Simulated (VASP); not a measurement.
Calculation: PBE GGA, VASP's PBE PAW potentials (set 64) (plane waves; VASP 6.6.1).

Input for VASP

### INCAR
```
# general
SYSTEM   =  Au(100) slab
PREC     =  Normal
ENCUT    =  400   # plane-wave cut-off (eV)
LREAL    =  .FALSE.   # projection in real space or not
LASPH    =  .TRUE.

# electronic loop
EDIFF    =  1E-5   # SCF stop (eV)
NELM     =  100   # most electronic steps
NELMIN   =  4
ALGO     =  Normal   # blocked Davidson
LMAXMIX  =  6   # l cut-off of mixed one-centre charges

# smearing
ISMEAR   =  1   # Methfessel-Paxton
SIGMA    =  0.1

# functional
GGA      =  PE   # PBE

# ions
IBRION   =  2   # conjugate gradients
NSW      =  50   # most ionic steps
ISIF     =  2   # forces and stress, cell fixed
EDIFFG   =  -0.03   # ionic stop

# output
LWAVE    =  .TRUE.
LCHARG   =  .FALSE.

# other
LDIPOL   =  .TRUE.
IDIPOL   =  3
DIPOL    =  0.5 0.5 0.5
```

POSCAR:
```
Au(100) slab
1.0
  2.9382408867   0.0000000000   0.0000000000
  0.0000000000   2.9382408867   0.0000000000
  0.0000000000   0.0000000000  31.8980354119
Au
8
Cartesian
  0.0000000000   1.4691204434   8.6772544711
  1.4691204434   0.0000000000  10.7549011097
  0.0000000000   1.4691204434  12.8325477482
  1.4691204434   0.0000000000  14.9101943867
  0.0000000000   1.4691204434  16.9878410252
  1.4691204434   0.0000000000  19.0654876637
  0.0000000000   1.4691204434  21.1431343022
  1.4691204434   0.0000000000  23.2207809408
```

**KPOINTS**
```
Automatic mesh
0
Gamma
9 9 1
0 0 0
```

POTCAR, in this order: Au (PBE.64 set). Program: vasp_std.

The resulting files:

**OSZICAR**
```
       N       E                     dE             d eps       ncg     rms          rms(c)
DAV:   1     0.528662066129E+03    0.52866E+03   -0.36549E+04  1576   0.122E+03
DAV:   2    -0.340969122863E+01   -0.53207E+03   -0.50617E+03  1848   0.281E+02
DAV:   3    -0.263506456007E+02   -0.22941E+02   -0.22356E+02  1748   0.537E+01
DAV:   4    -0.268920429920E+02   -0.54140E+00   -0.53854E+00  1852   0.828E+00
DAV:   5    -0.269054036057E+02   -0.13361E-01   -0.13357E-01  1764   0.133E+00    0.207E+01
DAV:   6    -0.251285232697E+02    0.17769E+01   -0.75634E+00  1768   0.171E+01    0.146E+01
DAV:   7    -0.263363622285E+02   -0.12078E+01   -0.15194E+01  1732   0.304E+01    0.709E+00
DAV:   8    -0.255073810503E+02    0.82898E+00   -0.22198E+01  1852   0.370E+01    0.525E+00
DAV:   9    -0.248959074187E+02    0.61147E+00   -0.38500E+00  1780   0.132E+01    0.100E+00
DAV:  10    -0.248869517891E+02    0.89556E-02   -0.30270E-01  1724   0.323E+00    0.624E-01
DAV:  11    -0.248867919145E+02    0.15987E-03   -0.16708E-02  1668   0.987E-01    0.317E-01
DAV:  12    -0.248863938825E+02    0.39803E-03   -0.24831E-03  1792   0.325E-01    0.237E-01
DAV:  13    -0.248862708005E+02    0.12308E-03   -0.40687E-04  1728   0.106E-01    0.100E-01
DAV:  14    -0.248861545611E+02    0.11624E-03   -0.10825E-03  1712   0.214E-01    0.542E-02
DAV:  15    -0.248861678037E+02   -0.13243E-04   -0.62458E-05  1664   0.425E-02    0.210E-02
DAV:  16    -0.248861662787E+02    0.15250E-05   -0.13054E-05   976   0.209E-02
   1 F= -.24886166E+02 E0= -.24885557E+02  d E =-.248862E+02
       N       E                     dE             d eps       ncg     rms          rms(c)
DAV:   1    -0.248872573490E+02   -0.10895E-02   -0.67389E-01  1572   0.297E+00    0.105E-01
DAV:   2    -0.248879300009E+02   -0.67265E-03   -0.70845E-03  1644   0.438E-01    0.749E-02
DAV:   3    -0.248879005899E+02    0.29411E-04   -0.55883E-04  1704   0.161E-01    0.365E-02
DAV:   4    -0.248879036935E+02   -0.31036E-05   -0.50139E-04  1724   0.183E-01    0.416E-02
DAV:   5    -0.248878828128E+02    0.20881E-04   -0.23984E-04  1568   0.128E-01    0.792E-03
DAV:   6    -0.248878806420E+02    0.21708E-05   -0.13994E-05  1052   0.249E-02
   2 F= -.24887881E+02 E0= -.24887245E+02  d E =-.171436E-02
       N       E                     dE             d eps       ncg     rms          rms(c)
DAV:   1    -0.248872849082E+02    0.59790E-03   -0.17421E+00  1560   0.478E+00    0.177E-01
DAV:   2    -0.248890291108E+02   -0.17442E-02   -0.18396E-02  1616   0.707E-01    0.126E-01
DAV:   3    -0.248889537485E+02    0.75362E-04   -0.15405E-03  1684   0.269E-01    0.602E-02
DAV:   4    -0.248889636489E+02   -0.99005E-05   -0.14327E-03  1704   0.312E-01    0.687E-02
DAV:   5    -0.248889060690E+02    0.57580E-04   -0.64878E-04  1732   0.213E-01    0.129E-02
DAV:   6    -0.248889000410E+02    0.60280E-05   -0.35505E-05  1192   0.390E-02
   3 F= -.24888900E+02 E0= -.24888246E+02  d E =-.273376E-02
       N       E                     dE             d eps       ncg     rms          rms(c)
DAV:   1    -0.248890295050E+02   -0.12344E-03   -0.18868E-01  1560   0.159E+00    0.592E-02
DAV:   2    -0.248892087191E+02   -0.17921E-03   -0.18273E-03  1644   0.227E-01    0.403E-02
DAV:   3    -0.248891995441E+02    0.91750E-05   -0.13052E-04  1664   0.768E-02    0.203E-02
DAV:   4    -0.248892011759E+02   -0.16318E-05   -0.13988E-04  1320   0.980E-02    0.206E-02
DAV:   5    -0.248891954342E+02    0.57417E-05   -0.62283E-05  1068   0.671E-02
   4 F= -.24889195E+02 E0= -.24888535E+02  d E =-.295393E-03
```

File OUTCAR:
```
------------------------ aborting loop because EDIFF is reached ----------------------------------------
  FORCE on cell =-STRESS in cart. coord.  units (eV):
  Direction    XX          YY          ZZ          XY          YZ          ZX
  --------------------------------------------------------------------------------------
  Total       -2.4200531     -2.4200531     -0.1516302      0.0000000      0.0000000      0.0000000
  in kB      -14.0798083    -14.0798083     -0.8821805      0.0000000      0.0000000      0.0000000
  external PRESSURE =      -9.6805991 kB  Pullay stress =       0.0000000 kB
  volume of cell :      275.38
      direct lattice vectors                 reciprocal lattice vectors
     2.938240887  0.000000000  0.000000000     0.340339693  0.000000000  0.000000000
     0.000000000  2.938240887  0.000000000     0.000000000  0.340339693  0.000000000
     0.000000000  0.000000000 31.898035412     0.000000000  0.000000000  0.031349893
 POSITION                                       TOTAL-FORCE (eV/Angst)
 -----------------------------------------------------------------------------------
      2.93824      1.46912      8.69175         0.000000      0.000000      0.005204
      1.46912      0.00000     10.74153         0.000000      0.000000      0.014075
      0.00000      1.46912     12.82908         0.000000      0.000000     -0.026062
      1.46912      2.93824     14.90662         0.000000      0.000000     -0.006809
      0.00000      1.46912     16.99141        -0.000000     -0.000000      0.006809
      1.46912      2.93824     19.06896         0.000000     -0.000000      0.026062
      0.00000      1.46912     21.15651         0.000000      0.000000     -0.014075
      1.46912      2.93824     23.20629        -0.000000      0.000000     -0.005204
 -----------------------------------------------------------------------------------
    total drift:                                0.000000      0.000000     -0.000000
  FREE ENERGIE OF THE ION-ELECTRON SYSTEM (eV)
  ---------------------------------------------------
  free  energy   TOTEN  =       -24.8891954342 eV

  energy  without entropy=      -24.8872152379  energy(sigma->0) =      -24.88853537

 reached required accuracy - stopping structural energy minimisation
```
(Selected blocks of OUTCAR.)

**CONTCAR**
```
Au(100) slab
   1.00000000000000
     2.9382408867000001    0.0000000000000000    0.0000000000000000
     0.0000000000000000    2.9382408867000001    0.0000000000000000
     0.0000000000000000    0.0000000000000000   31.8980354119000005
  Au
     8
Direct
     1.0000000000000000    0.5000000000000000    0.2724852977945716
     0.5000000000000000    0.0000000000000000    0.3367457253187374
     0.0000000000000000    0.5000000000000000    0.4021902943102270
     0.5000000000000000    1.0000000000000000    0.4673210339804271
     0.0000000000000000    0.5000000000000000    0.5326789660195730
     0.5000000000000000    1.0000000000000000    0.5978097056897730
     0.0000000000000000    0.5000000000000000    0.6632542746812625
     0.5000000000000000    1.0000000000000000    0.7275147022054285
```

The cell is a thin slab with vacuum, built from Au (fcc): (100) face.
